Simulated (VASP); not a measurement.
Calculation: PBE GGA, VASP's PBE PAW potentials (set 64) (plane waves; VASP 6.6.1).

A VASP calculation is set up with these files.

POSCAR:
```
Si
1
    0.0000000000     8.1475685187     8.1475685187
    8.1475685187     0.0000000000     8.1475685187
    8.1475685187     8.1475685187     0.0000000000
Si
54
Direct
  0.0000000000   0.0000000000   0.0000000000
  0.0000000000   0.0000000000   0.3333333333
  0.0000000000   0.0000000000   0.6666666667
  0.0000000000   0.3333333333   0.0000000000
  0.0000000000   0.3333333333   0.3333333333
  0.0000000000   0.3333333333   0.6666666667
  0.0000000000   0.6666666667   0.0000000000
  0.0000000000   0.6666666667   0.3333333333
  0.0000000000   0.6666666667   0.6666666667
  0.3333333333   0.0000000000   0.0000000000
  0.3333333333   0.0000000000   0.3333333333
  0.3333333333   0.0000000000   0.6666666667
  0.3333333333   0.3333333333   0.0000000000
  0.3333333333   0.3333333333   0.3333333333
  0.3333333333   0.3333333333   0.6666666667
  0.3333333333   0.6666666667   0.0000000000
  0.3333333333   0.6666666667   0.3333333333
  0.3333333333   0.6666666667   0.6666666667
  0.6666666667   0.0000000000   0.0000000000
  0.6666666667   0.0000000000   0.3333333333
  0.6666666667   0.0000000000   0.6666666667
  0.6666666667   0.3333333333   0.0000000000
  0.6666666667   0.3333333333   0.3333333333
  0.6666666667   0.3333333333   0.6666666667
  0.6666666667   0.6666666667   0.0000000000
  0.6666666667   0.6666666667   0.3333333333
  0.6666666667   0.6666666667   0.6666666667
  0.0833333333   0.0833333333   0.0833333333
  0.0833333333   0.0833333333   0.4166666667
  0.0833333333   0.0833333333   0.7500000000
  0.0833333333   0.4166666667   0.0833333333
  0.0833333333   0.4166666667   0.4166666667
  0.0833333333   0.4166666667   0.7500000000
  0.0833333333   0.7500000000   0.0833333333
  0.0833333333   0.7500000000   0.4166666667
  0.0833333333   0.7500000000   0.7500000000
  0.4166666667   0.0833333333   0.0833333333
  0.4166666667   0.0833333333   0.4166666667
  0.4166666667   0.0833333333   0.7500000000
  0.4166666667   0.4166666667   0.0833333333
  0.4166666667   0.4166666667   0.4166666667
  0.4166666667   0.4166666667   0.7500000000
  0.4166666667   0.7500000000   0.0833333333
  0.4166666667   0.7500000000   0.4166666667
  0.4166666667   0.7500000000   0.7500000000
  0.7500000000   0.0833333333   0.0833333333
  0.7500000000   0.0833333333   0.4166666667
  0.7500000000   0.0833333333   0.7500000000
  0.7500000000   0.4166666667   0.0833333333
  0.7500000000   0.4166666667   0.4166666667
  0.7500000000   0.4166666667   0.7500000000
  0.7500000000   0.7500000000   0.0833333333
  0.7500000000   0.7500000000   0.4166666667
  0.7500000000   0.7500000000   0.7500000000
```

File KPOINTS:
```
Automatic mesh
0
Gamma
2 2 2
0 0 0
```

### QPOINTS
```
k-points along high-symmetry lines
13
Line-mode
Cartesian
  0.000000   0.000000   0.000000 ! GAMMA
  0.000000   0.184104   0.000000 ! X

  0.000000   0.184104   0.000000 ! X
  0.046026   0.184104   0.046026 ! U

  0.138078   0.138078   0.000000 ! K
  0.000000   0.000000   0.000000 ! GAMMA

  0.000000   0.000000   0.000000 ! GAMMA
  0.092052   0.092052   0.092052 ! L

  0.092052   0.092052   0.092052 ! L
  0.092052   0.184104   0.000000 ! W

  0.092052   0.184104   0.000000 ! W
  0.000000   0.184104   0.000000 ! X
```

**INCAR**
```
NSW=1   # most ionic steps
ENCUT=400   # plane-wave cut-off (eV)
LCHARG=.False.
NFREE=2
NELM=100   # most electronic steps
PREC=Accurate
LASPH=.True.   # aspherical one-centre terms
GGA=PE   # PBE
POTIM=0.015   # step
SIGMA=0.05   # width (eV)
EDIFF=1E-7   # SCF stop (eV)
ISMEAR=0
ISIF=2   # forces and stress, cell fixed
LREAL=.False.
SYSTEM=Si
ALGO=Normal   # blocked Davidson
LPHON_DISPERSION=.True.
LWAVE=.False.
IBRION=6
```

POTCAR, in this order: Si (PBE.64 set). Program: vasp_std.

Output

### OUTCAR
```
 ion  position               nearest neighbor table
   1  0.000  0.000  0.000-  28 2.35  30 2.35  34 2.35  46 2.35
   2  0.000  0.000  0.333-  28 2.35  29 2.35  35 2.35  47 2.35
   3  0.000  0.000  0.667-  30 2.35  29 2.35  36 2.35  48 2.35
   4  0.000  0.333  0.000-  28 2.35  31 2.35  33 2.35  49 2.35
   5  0.000  0.333  0.333-  29 2.35  31 2.35  50 2.35  32 2.35
   6  0.000  0.333  0.667-  30 2.35  32 2.35  33 2.35  51 2.35
   7  0.000  0.667  0.000-  34 2.35  31 2.35  36 2.35  52 2.35
   8  0.000  0.667  0.333-  32 2.35  34 2.35  35 2.35  53 2.35
   9  0.000  0.667  0.667-  36 2.35  35 2.35  33 2.35  54 2.35
  10  0.333  0.000  0.000-  28 2.35  37 2.35  39 2.35  43 2.35
  11  0.333  0.000  0.333-  29 2.35  37 2.35  44 2.35  38 2.35
  12  0.333  0.000  0.667-  30 2.35  38 2.35  39 2.35  45 2.35
  13  0.333  0.333  0.000-  31 2.35  37 2.35  42 2.35  40 2.35
  14  0.333  0.333  0.333-  32 2.35  38 2.35  40 2.35  41 2.35
  15  0.333  0.333  0.667-  33 2.35  39 2.35  41 2.35  42 2.35
  16  0.333  0.667  0.000-  34 2.35  40 2.35  43 2.35  45 2.35
  17  0.333  0.667  0.333-  35 2.35  41 2.35  43 2.35  44 2.35
  18  0.333  0.667  0.667-  36 2.35  42 2.35  44 2.35  45 2.35
  19  0.667  0.000  0.000-  46 2.35  37 2.35  48 2.35  52 2.35
  20  0.667  0.000  0.333-  38 2.35  46 2.35  47 2.35  53 2.35
  21  0.667  0.000  0.667-  48 2.35  47 2.35  39 2.35  54 2.35
  22  0.667  0.333  0.000-  40 2.35  46 2.35  49 2.35  51 2.35
  23  0.667  0.333  0.333-  41 2.35  47 2.35  49 2.35  50 2.35
  24  0.667  0.333  0.667-  42 2.35  48 2.35  50 2.35  51 2.35
  25  0.667  0.667  0.000-  52 2.35  49 2.35  43 2.35  54 2.35
  26  0.667  0.667  0.333-  44 2.35  50 2.35  52 2.35  53 2.35
  27  0.667  0.667  0.667-  54 2.35  51 2.35  53 2.35  45 2.35
  28  0.083  0.083  0.083-   1 2.35   2 2.35   4 2.35  10 2.35
  29  0.083  0.083  0.417-   2 2.35   3 2.35   5 2.35  11 2.35
  30  0.083  0.083  0.750-   3 2.35   1 2.35   6 2.35  12 2.35
  31  0.083  0.417  0.083-   4 2.35   5 2.35   7 2.35  13 2.35
  32  0.083  0.417  0.417-   6 2.35   8 2.35  14 2.35   5 2.35
  33  0.083  0.417  0.750-   4 2.35   6 2.35   9 2.35  15 2.35
  34  0.083  0.750  0.083-   7 2.35   1 2.35   8 2.35  16 2.35
  35  0.083  0.750  0.417-   2 2.35   8 2.35   9 2.35  17 2.35
  36  0.083  0.750  0.750-   9 2.35   7 2.35   3 2.35  18 2.35
  37  0.417  0.083  0.083-  10 2.35  11 2.35  13 2.35  19 2.35
  38  0.417  0.083  0.417-  12 2.35  14 2.35  20 2.35  11 2.35
  39  0.417  0.083  0.750-  10 2.35  12 2.35  15 2.35  21 2.35
...
```

**OSZICAR**
```
       N       E                     dE             d eps       ncg     rms          rms(c)
DAV:   1     0.493302681860E+03    0.49330E+03   -0.70950E+04   816   0.106E+03
DAV:   2    -0.244104635256E+03   -0.73741E+03   -0.70275E+03   984   0.173E+02
DAV:   3    -0.295796435885E+03   -0.51692E+02   -0.50948E+02  1000   0.408E+01
DAV:   4    -0.297085797430E+03   -0.12894E+01   -0.12815E+01   976   0.789E+00
DAV:   5    -0.297128101277E+03   -0.42304E-01   -0.42190E-01  1024   0.130E+00    0.254E+01
DAV:   6    -0.293692442476E+03    0.34357E+01   -0.19515E+00   920   0.243E+00    0.156E+01
DAV:   7    -0.292136498471E+03    0.15559E+01   -0.42181E+00   920   0.369E+00    0.931E-01
DAV:   8    -0.292159977564E+03   -0.23479E-01   -0.22795E-01   928   0.970E-01    0.320E-01
DAV:   9    -0.292165516922E+03   -0.55394E-02   -0.93854E-03   976   0.221E-01    0.291E-01
DAV:  10    -0.292167367384E+03   -0.18505E-02   -0.47483E-03   888   0.146E-01    0.184E-01
DAV:  11    -0.292167427981E+03   -0.60597E-04   -0.20852E-04   952   0.315E-02    0.129E-02
DAV:  12    -0.292167442070E+03   -0.14089E-04   -0.16186E-05   976   0.901E-03    0.145E-02
DAV:  13    -0.292167436380E+03    0.56903E-05   -0.35939E-06   928   0.350E-03    0.201E-03
DAV:  14    -0.292167436349E+03    0.30803E-07   -0.57721E-08   648   0.534E-04
   1 F= -.29216744E+03 E0= -.29216744E+03  d E =-.211874E-12
 Found     1 degrees of freedom:
       N       E                     dE             d eps       ncg     rms          rms(c)
DAV:   1    -0.292165680751E+03    0.17556E-02   -0.54364E-02  1464   0.437E-01    0.115E-01
DAV:   2    -0.292165939061E+03   -0.25831E-03   -0.29933E-03  1656   0.108E-01    0.407E-02
DAV:   3    -0.292165915676E+03    0.23385E-04   -0.99460E-05  1608   0.222E-02    0.230E-02
DAV:   4    -0.292165912864E+03    0.28114E-05   -0.40514E-05  1592   0.118E-02    0.718E-03
DAV:   5    -0.292165913275E+03   -0.41095E-06   -0.52450E-06  1616   0.472E-03    0.512E-03
DAV:   6    -0.292165913351E+03   -0.75885E-07   -0.39651E-07  1504   0.135E-03
   2 F= -.29216591E+03 E0= -.29216591E+03  d E =-.401764E-12
       N       E                     dE             d eps       ncg     rms          rms(c)
DAV:   1    -0.292165244855E+03    0.66842E-03   -0.17744E-01  1392   0.731E-01    0.211E-01
DAV:   2    -0.292165996410E+03   -0.75155E-03   -0.94545E-03  1656   0.193E-01    0.793E-02
DAV:   3    -0.292165914526E+03    0.81884E-04   -0.39727E-04  1592   0.428E-02    0.415E-02
DAV:   4    -0.292165912161E+03    0.23646E-05   -0.12833E-04  1608   0.212E-02    0.151E-02
DAV:   5    -0.292165913267E+03   -0.11056E-05   -0.11856E-05  1632   0.745E-03    0.869E-03
DAV:   6    -0.292165913379E+03   -0.11199E-06   -0.13699E-06  1688   0.236E-03    0.381E-03
DAV:   7    -0.292165913317E+03    0.61660E-07   -0.21720E-07  1248   0.955E-04
   3 F= -.29216591E+03 E0= -.29216591E+03  d E =-.338830E-12
```

File OUTCAR:
```
------------------------ aborting loop because EDIFF is reached ----------------------------------------
  FORCE on cell =-STRESS in cart. coord.  units (eV):
  Direction    XX          YY          ZZ          XY          YZ          ZX
  --------------------------------------------------------------------------------------
  Total       13.1862662     13.1904568     13.1904568      0.0000000     -0.1471752      0.0000000
  in kB       19.5307248     19.5369317     19.5369317      0.0000000     -0.2179874      0.0000000
  external PRESSURE =      19.5348627 kB  Pullay stress =       0.0000000 kB
  volume of cell :     1081.72
      direct lattice vectors                 reciprocal lattice vectors
     0.000000000  8.147568519  8.147568519    -0.061368002  0.061368002  0.061368002
     8.147568519  0.000000000  8.147568519     0.061368002 -0.061368002  0.061368002
     8.147568519  8.147568519  0.000000000     0.061368002  0.061368002 -0.061368002
 POSITION                                       TOTAL-FORCE (eV/Angst)
 -----------------------------------------------------------------------------------
     -0.01500      0.00000      0.00000         0.203451     -0.000000     -0.000000
      2.71586      2.71586      0.00000        -0.002884     -0.003471     -0.001113
      5.43171      5.43171      0.00000        -0.002892     -0.003476      0.001149
      2.71586      0.00000      2.71586        -0.002884     -0.001113     -0.003471
      5.43171      2.71586      2.71586        -0.000511     -0.000648     -0.000648
      8.14757      5.43171      2.71586         0.007931      0.001163     -0.001163
      5.43171      0.00000      5.43171        -0.002892      0.001149     -0.003476
      8.14757      2.71586      5.43171         0.007931     -0.001163      0.001163
     10.86342      5.43171      5.43171        -0.000488     -0.000677     -0.000677
      0.00000      2.71586      2.71586         0.007908      0.001105      0.001105
      2.71586      5.43171      2.71586        -0.000482     -0.000674      0.000674
      5.43171      8.14757      2.71586        -0.002892     -0.001149      0.003476
      2.71586      2.71586      5.43171        -0.000482      0.000674     -0.000674
      5.43171      5.43171      5.43171        -0.000511      0.000648      0.000648
      8.14757      8.14757      5.43171        -0.000568     -0.000002     -0.000033
      5.43171      2.71586      8.14757        -0.002892      0.003476     -0.001149
      8.14757      5.43171      8.14757        -0.000568     -0.000033     -0.000002
     10.86342      8.14757      8.14757        -0.000435     -0.000000      0.000000
      0.00000      5.43171      5.43171         0.007908     -0.001105     -0.001105
      2.71586      8.14757      5.43171        -0.002884      0.001113      0.003471
      5.43171     10.86342      5.43171        -0.000510     -0.000648      0.000648
      2.71586      5.43171      8.14757        -0.002884      0.003471      0.001113
      5.43171      8.14757      8.14757        -0.000501     -0.000000      0.000000
      8.14757     10.86342      8.14757        -0.000568      0.000033      0.000002
      5.43171      5.43171     10.86342        -0.000510      0.000648     -0.000648
      8.14757      8.14757     10.86342        -0.000568      0.000002      0.000033
     10.86342     10.86342     10.86342        -0.000488      0.000677      0.000677
      1.35793      1.35793      1.35793        -0.050016     -0.033429     -0.033429
      4.07378      4.07378      1.35793        -0.000466     -0.000116     -0.000040
      6.78964      6.78964      1.35793        -0.050687     -0.034761      0.034761
      4.07378      1.35793      4.07378        -0.000466     -0.000040     -0.000116
      6.78964      4.07378      4.07378        -0.005023     -0.000000      0.000000
      9.50550      6.78964      4.07378         0.000783      0.000961      0.000630
      6.78964      1.35793      6.78964        -0.050687      0.034761     -0.034761
      9.50550      4.07378      6.78964         0.000783      0.000630      0.000961
     12.22135      6.78964      6.78964         0.000021      0.000622      0.000622
      1.35793      4.07378      4.07378        -0.005040     -0.000000     -0.000000
      4.07378      6.78964      4.07378        -0.000466      0.000040      0.000116
      6.78964      9.50550      4.07378         0.000769      0.000975     -0.000636
      4.07378      4.07378      6.78964        -0.000466      0.000116      0.000040
      6.78964      6.78964      6.78964         0.000445      0.000085      0.000085
      9.50550      9.50550      6.78964         0.000420      0.000061     -0.000061
      6.78964      4.07378      9.50550         0.000769     -0.000636      0.000975
      9.50550      6.78964      9.50550         0.000420     -0.000061      0.000061
     12.22135      9.50550      9.50550         0.000021     -0.000622     -0.000622
      1.35793      6.78964      6.78964        -0.050016      0.033429      0.033429
      4.07378      9.50550      6.78964         0.000024      0.000647     -0.000647
      6.78964     12.22135      6.78964         0.000769      0.000636     -0.000975
      4.07378      6.78964      9.50550         0.000024     -0.000647      0.000647
      6.78964      9.50550      9.50550         0.000445     -0.000085     -0.000085
      9.50550     12.22135      9.50550         0.000783     -0.000630     -0.000961
      6.78964      6.78964     12.22135         0.000769     -0.000975      0.000636
      9.50550      9.50550     12.22135         0.000783     -0.000961     -0.000630
     12.22135     12.22135     12.22135         0.000470      0.000000      0.000000
 -----------------------------------------------------------------------------------
    total drift:                                0.000026      0.000000      0.000000
  FREE ENERGIE OF THE ION-ELECTRON SYSTEM (eV)
  ---------------------------------------------------
  free  energy   TOTEN  =      -292.1659133169 eV

  energy  without entropy=     -292.1659133169  energy(sigma->0) =     -292.16591332
```
(Selected blocks of OUTCAR.)

The cell is a supercell, built from Si (diamond).
